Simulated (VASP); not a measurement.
Computed with PBE GGA, VASP's PBE PAW potentials (set 64) (plane waves; VASP).

The input files of a VASP run:

### KPOINTS
```
Automatic mesh
0
Gamma
2 2 4
0 0 0
```

**POSCAR**
```
CsPbI3
1
   12.7586140000     0.0000000000     0.0000000000
    0.0000000000    12.7586140000     0.0000000000
    0.0000000000     0.0000000000     6.3793070000
Cs Pb I
4 4 12
Direct
  0.2500000000   0.2500000000   0.5000000000
  0.2500000000   0.7500000000   0.5000000000
  0.7500000000   0.2500000000   0.5000000000
  0.7500000000   0.7500000000   0.5000000000
  0.0000000000   0.0000000000   0.0000000000
  0.0000000000   0.5000000000   0.0000000000
  0.5000000000   0.0000000000   0.0000000000
  0.5000000000   0.5000000000   0.0000000000
  0.0000000000   0.0000000000   0.5000000000
  0.0000000000   0.5000000000   0.5000000000
  0.5000000000   0.0000000000   0.5000000000
  0.5000000000   0.5000000000   0.5000000000
  0.2500000000   0.0000000000   0.0000000000
  0.2500000000   0.5000000000   0.0000000000
  0.7500000000   0.0000000000   0.0000000000
  0.7500000000   0.5000000000   0.0000000000
  0.0000000000   0.2500000000   0.0000000000
  0.0000000000   0.7500000000   0.0000000000
  0.5000000000   0.2500000000   0.0000000000
  0.5000000000   0.7500000000   0.0000000000
```

INCAR:
```
SYSTEM = CsPbI3
PREC = Accurate; ENCUT = 300; LREAL = Auto
LASPH = .TRUE.
EDIFF = 1E-6; NELM = 100; ALGO = Normal
LMAXMIX = 4
ISMEAR = 0; SIGMA = 0.01
GGA = PE
ISIF = 2
LWAVE = .FALSE.; LCHARG = .FALSE.
```

POTCAR, in this order: Cs_sv Pb_d I (PBE.64 set). Program: vasp_std.

What does the run give for the energy per atom (σ→0)?

energy per atom (σ→0): -2.805 eV/atom

### OSZICAR
```
...
DAV:   8    -0.561079281663E+02   -0.29148E-01   -0.28598E-01  2378   0.215E+00    0.557E-01
DAV:   9    -0.561011118687E+02    0.68163E-02   -0.22709E-02  2572   0.712E-01    0.275E-01
DAV:  10    -0.561023969780E+02   -0.12851E-02   -0.62057E-03  2300   0.233E-01    0.160E-01
DAV:  11    -0.561027587261E+02   -0.36175E-03   -0.12973E-03  2147   0.125E-01    0.537E-02
DAV:  12    -0.561027504487E+02    0.82774E-05   -0.21349E-04  2500   0.614E-02    0.218E-02
DAV:  13    -0.561027541778E+02   -0.37291E-05   -0.19272E-05  2387   0.133E-02    0.146E-02
DAV:  14    -0.561027535458E+02    0.63198E-06   -0.39572E-06  1732   0.907E-03
   1 F= -.56102754E+02 E0= -.56102754E+02  d E =-.405798E-36
```

The structure is the ideal cubic perovskite, from a computed database's CsPbI3 entry; how it stands against other phases isn't given here. The cell was not relaxed at this level. The run is one of a series of settings (here a 2×2×1 supercell of the base run's cubic cell, with LREAL = Auto and the base's 4×4×4 mesh divided to match, so the k-point density is the same), some of them coarse on purpose.
